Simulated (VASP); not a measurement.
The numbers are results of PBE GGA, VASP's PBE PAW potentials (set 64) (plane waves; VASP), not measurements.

The input files of a VASP run:

### INCAR
```
ALGO=Fast
EDIFF=1E-5
EDIFFG=-0.03
ENCUT=400
GGA=PE
IBRION=2
ISIF=2
ISMEAR=0
ISPIN=2
ISYM=0
LASPH=.True.
LCHARG=.False.
LORBIT=10
LREAL=Auto
LWAVE=.True.
MAGMOM=64*0.0156
NELECT=255.0
NELM=100
NELMIN=4
NSW=60
NUPDOWN=1
PREC=Normal
SIGMA=0.05
SYSTEM=PSi63
```

File KPOINTS:
```
Automatic mesh
0
G
1 1 1
```

POSCAR:
```
PSi63
1.0
 10.9370747000   0.0000000000   0.0000000000
  0.0000000000  10.9370747000   0.0000000000
  0.0000000000   0.0000000000  10.9370747000
Si P
63 1
Cart
  5.4685373500   0.0000000000   0.0000000000
  6.8356716875   1.3671343375   1.3671343375
  8.2028060250   2.7342686750   0.0000000000
  9.5699403625   4.1014030125   1.3671343375
  8.2028060250   0.0000000000   2.7342686750
  9.5699403625   1.3671343375   4.1014030125
  0.0000000000   0.0000000000   0.0000000000
  1.3671343375   1.3671343375   1.3671343375
  2.7342686750   2.7342686750   0.0000000000
  4.1014030125   4.1014030125   1.3671343375
  5.4685373500   5.4685373500   0.0000000000
  6.8356716875   6.8356716875   1.3671343375
  8.2028060250   8.2028060250   0.0000000000
  9.5699403625   9.5699403625   1.3671343375
  2.7342686750   0.0000000000   2.7342686750
  4.1014030125   1.3671343375   4.1014030125
  5.4685373500   2.7342686750   2.7342686750
  6.7871657612   4.0651137986   4.1160368184
  8.2028060250   5.4685373500   2.7342686750
  9.5699403625   6.8356716875   4.1014030125
  5.4685373500   0.0000000000   5.4685373500
  6.8356716875   1.3671343375   6.8356716875
  8.2028060250   2.7342686750   5.4685373500
  9.5699403625   4.1014030125   6.8356716875
  8.2028060250   0.0000000000   8.2028060250
  9.5699403625   1.3671343375   9.5699403625
  0.0000000000   5.4685373500   0.0000000000
  1.3671343375   6.8356716875   1.3671343375
  2.7342686750   8.2028060250   0.0000000000
  4.1014030125   9.5699403625   1.3671343375
  0.0000000000   2.7342686750   2.7342686750
  1.3671343375   4.1014030125   4.1014030125
  2.7342686750   5.4685373500   2.7342686750
  4.0546142069   6.8052994311   4.0775273784
  5.4685373500   8.2028060250   2.7342686750
  6.8356716875   9.5699403625   4.1014030125
  0.0000000000   0.0000000000   5.4685373500
  1.3671343375   1.3671343375   6.8356716875
  2.7342686750   2.7342686750   5.4685373500
  4.1371016243   4.0521205539   6.7978731573
  6.8644361940   6.8056603545   6.8298531638
  8.2028060250   8.2028060250   5.4685373500
  9.5699403625   9.5699403625   6.8356716875
  2.7342686750   0.0000000000   8.2028060250
  4.1014030125   1.3671343375   9.5699403625
  5.4685373500   2.7342686750   8.2028060250
  6.8356716875   4.1014030125   9.5699403625
  8.2028060250   5.4685373500   8.2028060250
  9.5699403625   6.8356716875   9.5699403625
  0.0000000000   8.2028060250   2.7342686750
  1.3671343375   9.5699403625   4.1014030125
  0.0000000000   5.4685373500   5.4685373500
  1.3671343375   6.8356716875   6.8356716875
  2.7342686750   8.2028060250   5.4685373500
  4.1014030125   9.5699403625   6.8356716875
  0.0000000000   2.7342686750   8.2028060250
  1.3671343375   4.1014030125   9.5699403625
  2.7342686750   5.4685373500   8.2028060250
  4.1014030125   6.8356716875   9.5699403625
  5.4685373500   8.2028060250   8.2028060250
  6.8356716875   9.5699403625   9.5699403625
  0.0000000000   8.2028060250   8.2028060250
  1.3671343375   9.5699403625   9.5699403625
  5.4474834812   5.4725512564   5.4296888607
```

POTCAR, in this order: Si P (PBE.64 set). Program: vasp_gam.

Output of the run:

**OSZICAR**
```
       N       E                     dE             d eps       ncg     rms          rms(c)
DAV:   1     0.113695274030E+04    0.11370E+04   -0.95226E+04   640   0.113E+03
DAV:   2    -0.207261397037E+03   -0.13442E+04   -0.12731E+04   848   0.204E+02
DAV:   3    -0.353050393705E+03   -0.14579E+03   -0.14002E+03   792   0.601E+01
DAV:   4    -0.357520528350E+03   -0.44701E+01   -0.44504E+01   744   0.128E+01
DAV:   5    -0.357631360642E+03   -0.11083E+00   -0.11046E+00   760   0.216E+00    0.273E+01
RMM:   6    -0.353931952439E+03    0.36994E+01   -0.21652E+00   640   0.229E+00    0.166E+01
RMM:   7    -0.352087640166E+03    0.18443E+01   -0.67237E+00   653   0.408E+00    0.110E+00
RMM:   8    -0.352123989516E+03   -0.36349E-01   -0.58744E-01   646   0.156E+00    0.670E-01
RMM:   9    -0.352144634353E+03   -0.20645E-01   -0.13294E-01   640   0.740E-01    0.522E-01
RMM:  10    -0.352148483841E+03   -0.38495E-02   -0.25729E-02   658   0.328E-01    0.377E-01
RMM:  11    -0.352151718846E+03   -0.32350E-02   -0.15474E-02   650   0.229E-01    0.156E-01
RMM:  12    -0.352152231185E+03   -0.51234E-03   -0.46958E-03   654   0.126E-01    0.771E-02
RMM:  13    -0.352152060143E+03    0.17104E-03   -0.75009E-04   646   0.600E-02    0.892E-02
RMM:  14    -0.352152055634E+03    0.45088E-05   -0.52001E-04   642   0.376E-02    0.440E-02
RMM:  15    -0.352152092157E+03   -0.36523E-04   -0.11380E-04   625   0.231E-02    0.321E-02
RMM:  16    -0.352152090538E+03    0.16194E-05   -0.36676E-05   475   0.122E-02
   1 F= -.35215209E+03 E0= -.35213432E+03  d E =-.352152E+03  mag=     1.0000
       N       E                     dE             d eps       ncg     rms          rms(c)
DAV:   1    -0.352240856584E+03   -0.88764E-01   -0.27821E+00   736   0.305E+00    0.885E-01
RMM:   2    -0.352255326883E+03   -0.14470E-01   -0.17026E-01   640   0.873E-01    0.322E-01
RMM:   3    -0.352257086650E+03   -0.17598E-02   -0.30024E-02   646   0.413E-01    0.147E-01
RMM:   4    -0.352257437818E+03   -0.35117E-03   -0.56521E-03   695   0.183E-01    0.970E-02
RMM:   5    -0.352257478713E+03   -0.40895E-04   -0.88130E-04   652   0.720E-02    0.230E-02
RMM:   6    -0.352257508596E+03   -0.29883E-04   -0.27328E-04   659   0.362E-02    0.125E-02
RMM:   7    -0.352257512173E+03   -0.35771E-05   -0.51858E-05   493   0.152E-02
   2 F= -.35225751E+03 E0= -.35223923E+03  d E =-.105422E+00  mag=     1.0000
       N       E                     dE             d eps       ncg     rms          rms(c)
DAV:   1    -0.352257876235E+03   -0.36764E-03   -0.13457E-02   776   0.211E-01    0.616E-02
RMM:   2    -0.352257948268E+03   -0.72033E-04   -0.82163E-04   640   0.613E-02    0.223E-02
RMM:   3    -0.352257957178E+03   -0.89104E-05   -0.14365E-04   644   0.290E-02    0.101E-02
RMM:   4    -0.352257958759E+03   -0.15809E-05   -0.25743E-05   421   0.129E-02
   3 F= -.35225796E+03 E0= -.35223965E+03  d E =-.105868E+00  mag=     1.0000
       N       E                     dE             d eps       ncg     rms          rms(c)
DAV:   1    -0.352266004843E+03   -0.80477E-02   -0.16456E-01   696   0.768E-01    0.234E-01
RMM:   2    -0.352266887872E+03   -0.88303E-03   -0.10589E-02   640   0.217E-01    0.802E-02
RMM:   3    -0.352267033302E+03   -0.14543E-03   -0.20339E-03   648   0.103E-01    0.406E-02
RMM:   4    -0.352267050968E+03   -0.17666E-04   -0.34256E-04   694   0.456E-02    0.234E-02
RMM:   5    -0.352267054003E+03   -0.30341E-05   -0.60652E-05   544   0.188E-02
   4 F= -.35226705E+03 E0= -.35224863E+03  d E =-.909524E-02  mag=     1.0000
       N       E                     dE             d eps       ncg     rms          rms(c)
DAV:   1    -0.352268234409E+03   -0.11834E-02   -0.61717E-02   720   0.470E-01    0.144E-01
RMM:   2    -0.352268574730E+03   -0.34032E-03   -0.40405E-03   640   0.134E-01    0.494E-02
RMM:   3    -0.352268632681E+03   -0.57951E-04   -0.77435E-04   646   0.640E-02    0.247E-02
RMM:   4    -0.352268641612E+03   -0.89309E-05   -0.14544E-04   658   0.289E-02    0.148E-02
RMM:   5    -0.352268642898E+03   -0.12861E-05   -0.23535E-05   417   0.120E-02
   5 F= -.35226864E+03 E0= -.35225015E+03  d E =-.106841E-01  mag=     1.0000
       N       E                     dE             d eps       ncg     rms          rms(c)
DAV:   1    -0.352271218934E+03   -0.25773E-02   -0.49235E-02   672   0.429E-01    0.108E-01
RMM:   2    -0.352271413931E+03   -0.19500E-03   -0.23790E-03   640   0.111E-01    0.430E-02
RMM:   3    -0.352271442406E+03   -0.28475E-04   -0.45396E-04   646   0.523E-02    0.209E-02
RMM:   4    -0.352271449484E+03   -0.70788E-05   -0.92356E-05   645   0.241E-02
   6 F= -.35227145E+03 E0= -.35225298E+03  d E =-.280659E-02  mag=     1.0000
       N       E                     dE             d eps       ncg     rms          rms(c)
DAV:   1    -0.352272267192E+03   -0.82479E-03   -0.52468E-02   656   0.442E-01    0.110E-01
RMM:   2    -0.352272475857E+03   -0.20866E-03   -0.25224E-03   640   0.115E-01    0.444E-02
RMM:   3    -0.352272507158E+03   -0.31302E-04   -0.48472E-04   646   0.541E-02    0.226E-02
RMM:   4    -0.352272515129E+03   -0.79710E-05   -0.10012E-04   648   0.250E-02    0.129E-02
RMM:   5    -0.352272516564E+03   -0.14343E-05   -0.16978E-05   393   0.105E-02
   7 F= -.35227252E+03 E0= -.35225407E+03  d E =-.387367E-02  mag=     1.0000
       N       E                     dE             d eps       ncg     rms          rms(c)
DAV:   1    -0.352273266849E+03   -0.75172E-03   -0.27276E-02   672   0.322E-01    0.808E-02
RMM:   2    -0.352273373289E+03   -0.10644E-03   -0.13121E-03   640   0.824E-02    0.328E-02
RMM:   3    -0.352273386226E+03   -0.12937E-04   -0.24944E-04   646   0.387E-02    0.149E-02
RMM:   4    -0.352273390282E+03   -0.40568E-05   -0.50952E-05   545   0.178E-02
   8 F= -.35227339E+03 E0= -.35225505E+03  d E =-.873719E-03  mag=     1.0000
```

OUTCAR:
```
------------------------ aborting loop because EDIFF is reached ----------------------------------------
  FORCE on cell =-STRESS in cart. coord.  units (eV):
  Direction    XX          YY          ZZ          XY          YZ          ZX
  --------------------------------------------------------------------------------------
  Total      -14.9313769    -14.8437295    -14.9439960      0.0147209     -0.0817418      1.1120455
  in kB      -18.2855028    -18.1781666    -18.3009565      0.0180277     -0.1001039      1.3618510
  external PRESSURE =     -18.2548753 kB  Pullay stress =       0.0000000 kB
  volume of cell :     1308.29
      direct lattice vectors                 reciprocal lattice vectors
    10.937074700  0.000000000  0.000000000     0.091432127  0.000000000  0.000000000
     0.000000000 10.937074700  0.000000000     0.000000000  0.091432127  0.000000000
     0.000000000  0.000000000 10.937074700     0.000000000  0.000000000  0.091432127
 POSITION                                       TOTAL-FORCE (eV/Angst)
 -----------------------------------------------------------------------------------
      5.46823     10.93694     10.93324         0.000036     -0.000033      0.001773
      6.84040      1.36703      1.37084        -0.007656      0.001688      0.001180
      8.20498      2.73324      0.00233        -0.006709     -0.005319     -0.008227
      9.56478      4.09541      1.37173        -0.000472     -0.003683     -0.000805
      8.20311     10.93653      2.73345        -0.002571      0.003979     -0.008033
      9.56118      1.36984      4.09670         0.002849      0.002976      0.003934
     10.93703      0.00314      0.00018        -0.000169     -0.001863      0.000847
      1.36612      1.36487      1.36614         0.002228     -0.003827      0.003274
      2.73112      2.73258     10.93298         0.003791      0.000842      0.009304
      4.09909      4.09652      1.35575        -0.000718      0.003817      0.009761
      5.46855      5.47240     10.93590        -0.002019     -0.011993      0.002956
      6.83660      6.83457      1.36209         0.002894     -0.002296     -0.007430
      8.20351      8.20495      0.00070         0.004810     -0.000510     -0.006767
      9.57112      9.56957      1.36593        -0.000791     -0.005795     -0.001771
      2.73004     10.93279      2.73028         0.005307      0.008429      0.002681
      4.09770      1.35293      4.09771         0.004055      0.004447      0.000302
      5.44875      2.73377      2.73360        -0.001587      0.002930      0.004311
      6.82682      4.09979      4.10273         0.009195     -0.004264      0.001186
      8.19716      5.48224      2.73789         0.003501      0.003009     -0.002289
      9.57495      6.83293      4.09873         0.002751     -0.001556     -0.001263
      5.46860     10.93622      5.46882        -0.001855      0.011696     -0.002763
      6.83939      1.35485      6.83808        -0.004541      0.000267     -0.000626
      8.19784      2.73835      5.48484        -0.006030      0.000634     -0.000644
      9.57838      4.09640      6.83595        -0.000220      0.001664      0.001310
      8.20652     10.93329      8.20601        -0.004618      0.006693     -0.006082
      9.57116      1.36490      9.57100        -0.004117     -0.006192     -0.006499
     10.93433      5.46848     10.93265         0.002452      0.006735      0.003207
      1.36957      6.83807      1.36759        -0.001739     -0.012326      0.006494
      2.73342      8.20379     10.93448        -0.009310      0.001244      0.010973
      4.09693      9.56128      1.36845         0.001003     -0.000255      0.012306
     10.93288      2.73190      2.73229         0.012404      0.004303     -0.000500
      1.35639      4.09582      4.09993         0.006118      0.002657     -0.001251
      2.73152      5.44918      2.73260         0.014674      0.003452      0.005839
      4.09940      6.82784      4.10062         0.002805     -0.007222      0.002034
      5.48198      8.19947      2.73722         0.001826     -0.000860     -0.002085
      6.83565      9.57210      4.10023         0.000357     -0.003947      0.000582
     10.93428      0.00247      5.46809         0.002363     -0.007239      0.000676
      1.37333      1.36789      6.84027        -0.005540      0.000036     -0.006788
      2.73570      2.73493      5.44965         0.004612      0.002477     -0.001443
      4.10794      4.09972      6.82676        -0.007509     -0.005287      0.002889
      6.83053      6.82399      6.82640        -0.003295     -0.001723     -0.002330
      8.19814      8.19763      5.45184         0.006494      0.003793     -0.001012
      9.56627      9.55944      6.83918        -0.008460      0.005536      0.001394
      2.73395     10.93611      8.20361        -0.007162      0.006335     -0.001937
      4.09675      1.36964      9.56212         0.003890      0.001216      0.000261
      5.48694      2.73697      8.19894         0.000933      0.002640     -0.002338
      6.83752      4.09749      9.57814        -0.000849     -0.000563     -0.003631
      8.19844      5.45100      8.19688         0.000833     -0.008162      0.004869
      9.56160      6.83850      9.56244         0.007309     -0.005304     -0.000148
     10.93589      8.20400      2.73195         0.007522     -0.000546     -0.007734
      1.36814      9.56207      4.09691         0.013980     -0.004472      0.001090
     10.93645      5.47168      5.46894         0.000122     -0.008978     -0.005765
      1.36232      6.83262      6.83793        -0.004512      0.003070     -0.000571
      2.73567      8.19963      5.48389        -0.000561     -0.001420     -0.006830
      4.10113      9.57158      6.83595        -0.002614     -0.003136     -0.002412
      0.00239      2.73267      8.20426        -0.007546     -0.004247     -0.005811
      1.37256      4.09578      9.56242         0.001075     -0.003932     -0.001086
      2.74111      5.48103      8.19603        -0.011673      0.008702      0.006480
      4.10071      6.83350      9.57246        -0.002151     -0.000399      0.002681
      5.45438      8.19561      8.19512        -0.006361      0.011103      0.007199
      6.83928      9.55877      9.56397         0.003942      0.006074     -0.008026
      0.00100      8.20387      8.20466        -0.010901      0.003994      0.002159
      1.36630      9.56943      9.57127        -0.003318     -0.004855     -0.002674
      5.46475      5.46663      5.46202         0.001446      0.005771      0.003620
 -----------------------------------------------------------------------------------
    total drift:                               -0.019798      0.055947     -0.033736
  FREE ENERGIE OF THE ION-ELECTRON SYSTEM (eV)
  ---------------------------------------------------
  free  energy   TOTEN  =      -352.2733902824 eV

  energy  without entropy=     -352.2366998736  energy(sigma->0) =     -352.25504508

 total charge

# of ion       s       p       d       tot
------------------------------------------
    1        0.737   0.931   0.000   1.667
    2        0.737   0.935   0.000   1.672
    3        0.737   0.940   0.000   1.677
    4        0.737   0.935   0.000   1.672
    5        0.737   0.940   0.000   1.677
    6        0.737   0.935   0.000   1.672
    7        0.737   0.939   0.000   1.677
    8        0.737   0.939   0.000   1.676
    9        0.737   0.940   0.000   1.677
   10        0.737   0.940   0.000   1.678
   11        0.737   0.940   0.000   1.677
   12        0.737   0.941   0.000   1.678
   13        0.737   0.940   0.000   1.677
   14        0.737   0.939   0.000   1.676
   15        0.737   0.939   0.000   1.677
   16        0.737   0.941   0.000   1.678
   17        0.738   0.937   0.000   1.674
   18        0.743   0.898   0.000   1.641
   19        0.737   0.938   0.000   1.675
   20        0.737   0.941   0.000   1.678
...
```
(Selected blocks of OUTCAR.)

File CONTCAR:
```
PSi63
   1.00000000000000
    10.9370747000000001    0.0000000000000000    0.0000000000000000
     0.0000000000000000   10.9370747000000001    0.0000000000000000
     0.0000000000000000    0.0000000000000000   10.9370747000000001
  Si              P
    63     1
Direct
     0.4999718676646823    0.9999873835061126    0.9996492763902898
     0.6254321056343765    0.1249901953583447    0.1253391697523001
     0.7501985584193476    0.2499057017013283    0.0002133890446939
     0.8745283235647621    0.3744520447284670    0.1254199669280139
     0.7500279860251021    0.9999499655733156    0.2499250045995416
     0.8741991170169755    0.1252477345700381    0.3745701434561157
     0.9999954697223321    0.0002869253711330    0.0000167073313569
     0.1249072496844934    0.1247934100790048    0.1249089281055487
     0.2497117637837177    0.2498457759269438    0.9996256550134189
     0.3747883860402965    0.3745533627454830    0.1239594506031298
     0.5000014811155005    0.5003536098389011    0.9998922577252451
     0.6250845636986122    0.6248996419806112    0.1245389341509594
     0.7500645615458975    0.7501959299799668    0.0000640989484088
     0.8751076297526124    0.8749665294386619    0.1248895081359327
     0.2496129435091990    0.9996081838101103    0.2496349801902911
     0.3746610495385648    0.1237009082048557    0.3746620653264298
     0.4981908374909331    0.2499542862084289    0.2499385147143259
     0.6241903910084134    0.3748527536824197    0.3751210518773493
     0.7494834151338831    0.5012525628712512    0.2503307178654299
     0.8754579338111692    0.6247491641926693    0.3747556015645760
     0.5000056490505367    0.9999217390972032    0.5000256351018443
     0.6253402808662131    0.1238770768218821    0.6252199369813172
     0.7495456577224100    0.2503730947853150    0.5014908887550210
     0.8757713367973228    0.3745422432076559    0.6250253990723994
     0.7503395445708630    0.9996540547333027    0.7502931508919678
     0.8751118961483596    0.1247957770295736    0.8750964573699741
     0.9997492723470790    0.4999945601461294    0.9995956717421313
     0.1252225421143440    0.6252192367110242    0.1250420024457215
     0.2499223976671895    0.7500897184545491    0.9997625970569373
     0.3745914109071111    0.8742077686514507    0.1251201435005770
     0.9996163693687037    0.2497831729332082    0.2498188793530305
     0.1240173818748914    0.3744891000451259    0.3748657534993756
     0.2497487170007668    0.4982305694343774    0.2498477537465881
     0.3748168682910593    0.6242837724109238    0.3749279810494111
     0.5012292915489995    0.7496952236818413    0.2502701667692184
     0.6249976975758731    0.8751971788512798    0.3748927754128072
     0.9997442933407176    0.0002253987374211    0.4999593631686702
     0.1255665773371860    0.1250692924205536    0.6254203565901980
     0.2501312637515086    0.2500602142492684    0.4982728178847963
     0.3755980175424102    0.3748457657374104    0.6241852945416291
     0.6245301918925734    0.6239316610681045    0.6241526024423046
     0.7495733061121338    0.7495263649986235    0.4984734512922807
     0.8746640802301183    0.8740399344929172    0.6253211347000528
     0.2499706962825390    0.9999120618219910    0.7500733415568142
     0.3745743591998129    0.1252286859143540    0.8742848301990574
     0.5016824774558942    0.2502473585648176    0.7496465904397154
     0.6251691580917372    0.3746420696509091    0.8757496821754466
     0.7496010084126000    0.4983963324849131    0.7494586159306476
     0.8742376877489461    0.6252587178998574    0.8743144340497797
     0.9998918450184080    0.7501089115447886    0.2497879798271478
     0.1250922977440342    0.8742801630069418    0.3745888059173544
     0.9999433115607610    0.5002872796200266    0.5000369557557784
     0.1245602202210969    0.6247207289909175    0.6252063874037953
     0.2501285281326483    0.7497096100526185    0.5014033035561040
     0.3749746140292171    0.8751502497370186    0.6250257596550353
     0.0002185156713565    0.2498534982356705    0.7501329980094921
     0.1254964631614231    0.3744860868256276    0.8743123969665674
     0.2506251186599442    0.5011422420658925    0.7493802836524778
     0.3749366599328891    0.6248018351171204    0.8752301816288550
     0.4987053476928781    0.7493421560527707    0.7492974691356965
     0.6253295297914968    0.8739785394741242    0.8744545302381568
     0.0000910170601443    0.7500969038331068    0.7501691109005242
     0.1249233109251410    0.8749536267874322    0.8751214101200860
     0.4996541549877945    0.4998259538519090    0.4994042977898541
```

The cell is charged, with a uniform compensating background. The supercell is sampled at Γ alone, which is coarse: total energies, pressure and levels can be off, energies of defects by several tenths of an eV.

The cell is a supercell with a defect, built from Si (diamond): P_Si, charge +2. Phosphorus is a single donor, so the second electron is taken from silicon's valence band: the hole, with its unpaired spin, is spread over the whole cell (under 0.01 μB on each atom) and isn't a level of the defect.
